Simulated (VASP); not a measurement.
A VASP calculation is set up with these files.

### POSCAR
```
RuAl
3.001350
  1.0000000460   0.0000000000   0.0000000000
  0.0000000000   1.0000000460   0.0000000000
  0.0000000000   0.0000000000   1.0000000460
Al Ru
1 1
Cartesian
  0.5000000230   0.5666367032   0.5000000230
  0.0000000000   0.0000000000   0.0000000000
```

**INCAR**
```
SIGMA = 0.1   # width (eV)
LCHARG = F
PREC = Accurate
LMAXMIX = 4   # l cut-off of mixed one-centre charges
EDIFF = 1E-7   # SCF stop (eV)
ISMEAR = 1   # Methfessel-Paxton
ISIF = 2   # forces and stress, cell fixed
ALGO = Normal   # blocked Davidson
LREAL = F   # projection in real space or not
SYSTEM = RuAl
ENCUT = 480   # plane-wave cut-off (eV)
GGA = PE   # PBE
LWAVE = F
NELM = 100   # most electronic steps
LASPH = T   # aspherical one-centre terms
```

File KPOINTS:
```
Automatic mesh
0
Gamma
12 12 12
0 0 0
```

POTCAR, in this order: Al Ru_pv (PBE.64 set). Program: vasp_std.

Task: Write an equivalent input for Quantum ESPRESSO's pw.x.

Result: One equivalent input (not run):
```
&CONTROL
  calculation = 'scf'
  pseudo_dir = './pseudo'
  outdir = './out'
  tprnfor = .true.
  tstress = .true.
/
&SYSTEM
  ibrav = 0
  nat = 2
  ntyp = 2
  ecutwfc = 84
  occupations = 'smearing'
  smearing = 'methfessel-paxton'
  degauss = 0.00735
  input_dft = 'pbe'
/
&ELECTRONS
  conv_thr = 7.3e-09
  electron_maxstep = 100
/
ATOMIC_SPECIES
  Al 26.982 Al.upf
  Ru 101.070 Ru.upf
CELL_PARAMETERS angstrom
     3.0013501    0.0000000    0.0000000
    -0.0000000    3.0013501   -0.0000000
     0.0000000    0.0000000    3.0013501
ATOMIC_POSITIONS crystal
  Al   0.5000000  0.5666367  0.5000000
  Ru   0.0000000  0.0000000  0.0000000
K_POINTS automatic
  12 12 12 0 0 0
```
What does not carry over: the potentials are each code's own (VASP's PAW set, PseudoDojo norm-conserving files in pw.x), so ENCUT and ecutwfc are chosen apart and not converted; conv_thr bounds pw.x's estimated SCF error, while EDIFF bounds the energy change between steps.

The compound is RuAl in the CsCl type structure. This cell was strained or had an atom moved on purpose.
